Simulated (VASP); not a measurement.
# CePbS3 (R-3c) in VASP: single point with LDA

Aim: the single point of CePbS3 with LDA.

Everything below comes from runs of VASP 6.6.1. Logs are shortened: lines on timing, memory, paths and dates and some standing lists are left out, and cuts for length are marked.

**1. The cell of the first run**

The structure is trigonal, space group R-3c (No. 167). Conventional cell: a = 7.293 Å, b = 7.293 Å, c = 17.863 Å, α = 90.00°, β = 90.00°, γ = 120.00°. Pb (site symmetry 32) has 12 S at 3.51 to 3.79 Å and 8 Ce at 4.47 Å within 4.6 Å. Ce (site symmetry -3) has 6 S at 2.58 Å within 3.4 Å. Within 3.8 Å of S (site symmetry 2) lie 2 Ce at 2.58 Å and 4 Pb at 3.51 to 3.79 Å and 8 S at 3.65 Å.

**2. Single point, LDA (atoms displaced along a vibrational mode)**

INCAR

```
SYSTEM = CePbS3
ALGO = Normal
EDIFF = 1E-6
ENCUT = 520
GGA = CA
ISIF = 2
ISMEAR = 0
LASPH = .TRUE.
LCHARG = .FALSE.
LREAL = .FALSE.
LWAVE = .FALSE.
NBANDS = 55
NELM = 80
PREC = Accurate
SIGMA = 0.02
```

KPOINTS

```
k-points
0
G
  6 6 6
  0 0 0
```

POSCAR

```
CePbS3
1.0
    5.1565885327      5.1565885327      0.0000000000
    5.1565885327      0.0000000000      5.1565885327
    5.1565885327      0.0000000000     -5.1565885327
Pb Ce S
2 2 6
Direct
    0.0000000000      0.0000000000      0.0000000000
    0.0000000000      0.5000000000      0.5000000000
    0.5000000000      0.2500000000      0.7500000000
    0.5000000000      0.7500000000      0.2500000000
    0.5191977601      0.0000000000      0.0000000000
    0.4808022399      0.5000000000      0.5000000000
    0.0000000000      0.4808022399      0.0000000000
    0.0000000000      0.0191977601      0.5000000000
    0.5191977601     -0.0191977601      0.5000000000
    0.4808022399      0.5191977601      1.0000000000
```

Potentials or basis: VASP PAW LDA potentials, release 64 (Pb_d, Ce, S).

Launch:

```bash
$ cat potpaw_LDA.64/Pb_d/POTCAR potpaw_LDA.64/Ce/POTCAR potpaw_LDA.64/S/POTCAR > POTCAR
$ mpirun -np 1 vasp_std > vasp.out
```

OUTCAR:

```text
SYSTEM = CePbS3
   EDIFF = 1E-6
   ENCUT = 520
   GGA = CA
   ISIF = 2
   ISMEAR = 0
   LASPH = .TRUE.
   LREAL = .FALSE.
   NELM = 80
   PREC = Accurate

 ion  position               nearest neighbor table
   1  0.000  0.000  0.000-
   2  0.000  0.500  0.500-
   3  0.500  0.250  0.750-   5 2.58   6 2.58   8 2.58   9 2.58  10 2.58   7 2.58
   4  0.500  0.750  0.250-   5 2.58   6 2.58   7 2.58   9 2.58  10 2.58   8 2.58
   5  0.519  0.000  0.000-   3 2.58   4 2.58
   6  0.481  0.500  0.500-   3 2.58   4 2.58
   7  0.000  0.481  0.000-   3 2.58   4 2.58
   8  0.000  0.019  0.500-   4 2.58   3 2.58
   9  0.519  0.981  0.500-   3 2.58   4 2.58
  10  0.481  0.519  0.000-   3 2.58   4 2.58

  LATTYP: Found a face centered cubic cell.
 ALAT       =    10.3131770654

  Lattice vectors:

 A1 = (   5.1565885327,   5.1565885327,   0.0000000000)
 A2 = (   5.1565885327,   0.0000000000,  -5.1565885327)
 A3 = (   0.0000000000,   5.1565885327,  -5.1565885327)

Analysis of symmetry for initial positions (statically):
=====================================================================
 Subroutine PRICEL returns:
 Original cell was already a primitive cell.

 Routine SETGRP: Setting up the symmetry group for a
 face centered cubic supercell.

 Subroutine GETGRP returns: Found 12 space group operations
 (whereof  6 operations were pure point group operations)
 out of a pool of 48 trial point group operations.

The static configuration has the point symmetry D_3 .
 The point group associated with its full space group is D_3d.

Analysis of symmetry for dynamics (positions and initial velocities):
=====================================================================
 Subroutine PRICEL returns:
 Original cell was already a primitive cell.

 Routine SETGRP: Setting up the symmetry group for a
 face centered cubic supercell.

 Subroutine GETGRP returns: Found 12 space group operations
 (whereof  6 operations were pure point group operations)
 out of a pool of 48 trial point group operations.

The dynamic configuration has the point symmetry D_3 .
 The point group associated with its full space group is D_3d.

 Subroutine INISYM returns: Found 12 space group operations
 (whereof  6 operations are pure point group operations),
 and found     1 'primitive' translations

----------------------------------------------------------------------------------------

                                     Primitive cell

  volume of cell :     274.2316

  direct lattice vectors                    reciprocal lattice vectors
     5.156588533  5.156588533  0.000000000     0.000000000  0.193926662  0.000000000
     5.156588533  0.000000000  5.156588533     0.096963331 -0.096963331  0.096963331
     5.156588533  0.000000000 -5.156588533     0.096963331 -0.096963331 -0.096963331

  length of vectors
     7.292517439  7.292517439  7.292517439     0.193926662  0.167945416  0.167945416

  position of ions in fractional coordinates (direct lattice)
     0.000000000  0.000000000  0.000000000
     0.000000000  0.500000000  0.500000000
     0.500000000  0.250000000  0.750000000
     0.500000000  0.750000000  0.250000000
     0.519197760  0.000000000  0.000000000
     0.480802240  0.500000000  0.500000000
     0.000000000  0.480802240  0.000000000
     0.000000000  0.019197760  0.500000000
     0.519197760  0.980802240  0.500000000
     0.480802240  0.519197760  0.000000000

  ion indices of the primitive-cell ions
   primitive index   ion index
                 1           1
                 2           2
                 3           3
                 4           4
                 5           5
                 6           6
                 7           7
                 8           8
                 9           9
                10          10

----------------------------------------------------------------------------------------

 KPOINTS: k-points

Automatic generation of k-mesh.
 Grid dimensions read from file:
 generate k-points for:    6    6    6

 Generating k-lattice:

  Cartesian coordinates                     Fractional coordinates (reciprocal lattice)
     0.000000000  0.032321110  0.000000000     0.166666667  0.000000000  0.000000000
     0.016160555 -0.016160555  0.016160555     0.000000000  0.166666667  0.000000000
     0.016160555 -0.016160555 -0.016160555     0.000000000  0.000000000  0.166666667

  Length of vectors
     0.032321110  0.027990903  0.027990903

  Shift w.r.t. Gamma in fractional coordinates (k-lattice)
     0.000000000  0.000000000  0.000000000

 Subroutine IBZKPT returns following result:
 ===========================================

 Found     32 irreducible k-points:

 Following reciprocal coordinates:
            Coordinates               Weight
  0.000000  0.000000  0.000000      1.000000
  0.166667  0.000000  0.000000      6.000000
  0.333333  0.000000  0.000000      6.000000
  0.500000  0.000000  0.000000      3.000000
  0.000000  0.166667  0.000000      6.000000
  0.000000  0.000000 -0.166667      2.000000
[... 16 lines left out ...]
  0.000000  0.000000  0.500000      1.000000
  0.166667  0.500000  0.000000     12.000000
 [... further k-points ...]
   k-points           NKPTS =     32   k-points in BZ     NKDIM =     32   number of bands    NBANDS=     55
   number of dos      NEDOS =    301   number of ions     NIONS =     10
   total plane-waves  NPLWV = 157464
   dimension x,y,z NGX =    54 NGY =   54 NGZ =   54
   dimension x,y,z NGXF=   108 NGYF=  108 NGZF=  108
   ions per type =               2   2   6
   NGX,Y,Z   is equivalent  to a cutoff of  12.31, 12.31, 12.31 a.u.
   NGXF,Y,Z  is equivalent  to a cutoff of  24.62, 24.62, 24.62 a.u.
 SYSTEM =  CePbS3
   PREC   = accura    normal or accurate (medium, high low for compatibility)
   ISTART =      0    job   : 0-new  1-cont  2-samecut
   ICHARG =      2    charge: 1-file 2-atom 10-const
   ISPIN  =      1    spin polarized calculation?
   LNONCOLLINEAR =      F non collinear calculations
   LSORBIT =      F    spin-orbit coupling
   LASPH  =      T    aspherical Exc in radial PAW
   ENCUT  =  520.0 eV  38.22 Ry    6.18 a.u.  13.56 13.56 13.56*2*pi/ulx,y,z
   NELM   =     80;   NELMIN=  2; NELMDL= -5     # of ELM steps
   EDIFF  = 0.1E-05   stopping-criterion for ELM
   LREAL  =      F    real-space projection
   EDIFFG = 0.1E-04   stopping-criterion for IOM
   NSW    =      0    number of steps for IOM
   IBRION =     -1    ionic relax: 0-MD 1-quasi-New 2-CG
   NFREE  =      0    steps in history (QN), initial steepest desc. (CG)
   ISIF   =      2    stress and relaxation
   ISYM   =      2    0-nonsym 1-usesym 2-fastsym
   POTIM  = 0.5000    time-step for ionic-motion
   TEBEG  =    0.0;   TEEND  =   0.0 temperature during run
   PSTRESS=    0.0 pullay stress
   NELECT =      88.0000    total number of electrons
   NUPDOWN=      -1.0000    fix difference up-down
   EMIN   =  10.00;   EMAX   =-10.00  energy-range for DOS
   EFERMI =   0.00;   METHOD = LEGACY
   ISMEAR =     0;   SIGMA  =   0.02  broadening in eV -4-tet -1-fermi 0-gaus
   EFERMI_NEDOS =   21; number of points for ismear=-14 and -15
   IALGO  =     38    algorithm
   IMIX   =      4    mixing-type and parameters
     AMIX     =   0.40;   BMIX     =  1.00
     AMIX_MAG =   1.60;   BMIX_MAG =  1.00
  volume/ion in A,a.u.               =      27.42       185.06
  Fermi-wavevector in a.u.,A,eV,Ry     =   1.120805  2.118014 17.091679  1.256203
  Thomas-Fermi vector in A             =   2.257454
   LORBIT       =      0    0 simple, 1 ext, 2 COOP (PROOUT), +10 PAW based schemes
   GGA     = CA    functional components
   LHFCALC =     F    Hartree Fock is set to
   AEXX    =    0.0000 exact exchange contribution
   IVDW    =     0    specifies the selected vdW correction
   LEPSILON=     F    determine dielectric tensor
   LRPA    =     F    only Hartree local field effects (RPA)
 non-spin polarized calculation
 Gauss-broadening in eV      SIGMA  =   0.02
  energy-cutoff  :      520.00
  volume of cell :      274.23
 maximum number of plane-waves:      7419
   NGX = 27   NGY = 27   NGZ = 27

 number of electron      88.0000004 magnetization

 Free energy of the ion-electron system (eV)
  ---------------------------------------------------
  ext. energy  EPLUGINS =         0.00000000
  ---------------------------------------------------
  free energy    TOTEN  =       -58.76262931 eV

  energy without entropy =      -58.76262931  energy(sigma->0) =      -58.76262931

 E-fermi :   4.1579     XC(G=0):  -9.6011

 val. band max:        4.0339498735   @ k =   0.0000   0.0000   0.0000
 cond. band min:       4.6747234004   @ k =   0.0000   0.0000   0.5000
 fundamental gap:      0.6407735269
 Fermi energy:         4.1579253065

 k-point     1 :       0.0000    0.0000    0.0000
  band No.  band energies     occupation
      1     -29.1967      2.00000
      2     -29.1855      2.00000
      3     -13.6270      2.00000
      4     -13.6218      2.00000
      5     -13.6218      2.00000
      6     -13.6207      2.00000
[... 47 lines left out ...]
     54       5.6284      0.00000
     55       5.6290      0.00000

 k-point     2 :       0.1667    0.0000    0.0000
  band No.  band energies     occupation
      1     -29.1957      2.00000
      2     -29.1865      2.00000
      3     -13.6254      2.00000
      4     -13.6206      2.00000
      5     -13.6205      2.00000
      6     -13.6202      2.00000
[... 47 lines left out ...]
     54       5.4518      0.00000
     55       5.6136      0.00000

 k-point     3 :       0.3333    0.0000    0.0000
  band No.  band energies     occupation
      1     -29.1937      2.00000
      2     -29.1883      2.00000
      3     -13.6223      2.00000
      4     -13.6204      2.00000
      5     -13.6196      2.00000
      6     -13.6189      2.00000
[... 1152 lines left out ...]
 k-point    23 :       0.0000    0.0000    0.5000
  band No.  band energies     occupation
      1     -29.1910      2.00000
      2     -29.1910      2.00000
      3     -13.6200      2.00000
      4     -13.6200      2.00000
      5     -13.6179      2.00000
      6     -13.6179      2.00000
[... 47 lines left out ...]
     54       5.5350      0.00000
     55       5.6079      0.00000

 k-point    24 :       0.1667    0.5000    0.0000
  band No.  band energies     occupation
      1     -29.1926      2.00000
      2     -29.1895      2.00000
      3     -13.6225      2.00000
      4     -13.6203      2.00000
      5     -13.6193      2.00000
      6     -13.6186      2.00000
[... 47 lines left out ...]
     54       5.4821      0.00000
     55       5.5215      0.00000

 [... further k-points ...]
[... 5 lines left out ...]
  --------------------------------------------------------------------------------------
  -------------------------------------------------------------------------------------
  Total       -0.4455334     -0.4455334     -0.4455334     -0.0545030      0.0545030     -0.0545030
  in kB       -2.6029952     -2.6029952     -2.6029952     -0.3184299      0.3184299     -0.3184299
  external PRESSURE =      -2.6029952 kB  Pullay stress =       0.0000000 kB

 VOLUME and BASIS-vectors are now :
 -----------------------------------------------------------------------------
  energy-cutoff  :      520.00
  volume of cell :      274.23
      direct lattice vectors                 reciprocal lattice vectors
     5.156588533  5.156588533  0.000000000     0.000000000  0.193926662  0.000000000
     5.156588533  0.000000000  5.156588533     0.096963331 -0.096963331  0.096963331
     5.156588533  0.000000000 -5.156588533     0.096963331 -0.096963331 -0.096963331

 POSITION                                       TOTAL-FORCE (eV/Angst)
 -----------------------------------------------------------------------------------
      0.00000      0.00000      0.00000         0.000000     -0.000000     -0.000000
      5.15659      0.00000      0.00000         0.000000     -0.000000      0.000000
      7.73488      2.57829     -2.57829         0.000000     -0.000000     -0.000000
      7.73488      2.57829      2.57829         0.000000     -0.000000      0.000000
      2.67729      2.67729      0.00000         0.285279      0.285279     -0.000000
      7.63589      2.47930      0.00000        -0.285279     -0.285279      0.000000
      2.47930      0.00000      2.47930        -0.285279     -0.000000     -0.285279
      2.67729      0.00000     -2.47930         0.285279     -0.000000      0.285279
     10.31318      2.67729      2.47930         0.000000      0.285279     -0.285279
      5.15659      2.47930      2.67729        -0.000000     -0.285279      0.285279
 -----------------------------------------------------------------------------------
    total drift:                               -0.000000      0.000000      0.000000

  FREE ENERGIE OF THE ION-ELECTRON SYSTEM (eV)
  ---------------------------------------------------
  free  energy   TOTEN  =       -58.7626293070 eV

  energy  without entropy=      -58.7626293070  energy(sigma->0) =      -58.76262931
```

It took 19 min on 1 thread of Intel Xeon Platinum 8375C at 2.90GHz (Ice Lake), shared host; peak memory 0.59 GiB.

Results:

| Item | Value |
| --- | --- |
| Free energy | -58.7626 eV |
| Pressure | -0.3 GPa |
| Largest force | 0.403 eV/Å |
| Band gap on the k mesh | 0.64 eV |

Forces on the atoms (eV/Å):
```
Pb   0.000  0.000  0.000
Pb   0.000  0.000  0.000
Ce   0.000  0.000  0.000
Ce   0.000  0.000  0.000
S    0.285  0.285  0.000
S   -0.285 -0.285  0.000
S   -0.285  0.000 -0.285
S    0.285  0.000  0.285
S    0.000  0.285 -0.285
S    0.000 -0.285  0.285
```

Caveat: the cell differs from its parent crystal (atoms displaced along a vibrational mode); spin-orbit coupling is left out, which moves the levels of the heavy elements. A k mesh can miss the band edges.
